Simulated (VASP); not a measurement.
Data:

```
InP
1.0
    4.20384     0.00000     0.00000
   -2.10192     3.64063     0.00000
    0.00000     0.00000     6.90071
In P
2 2
Direct
  0.66667   0.33333   0.50006
  0.33333   0.66667   0.00006
  0.66667   0.33333   0.87494
  0.33333   0.66667   0.37494
```

Computed with PBE GGA, VASP's PBE PAW potentials (set 64) (plane waves; VASP). Settings: 400 eV cut-off, Gaussian smearing of 0.050 eV, potentials In_d P.

Unless said otherwise, spin-orbit coupling is left out, though it shifts the bands of the heavy elements here.

Q: Predict the band gap (along the path) with the smallest direct gap where there is one.

A: 
```json
{
 "band gap (along the path)": "0.51 eV",
 "smallest direct gap (along the path)": "0.51 eV"
}
```

Total energies compare only between runs with the same potentials, cut-off and functional.

The structure comes from a computed database's InP entry (P6_3mc); how it stands against other phases isn't given here. It was relaxed first.
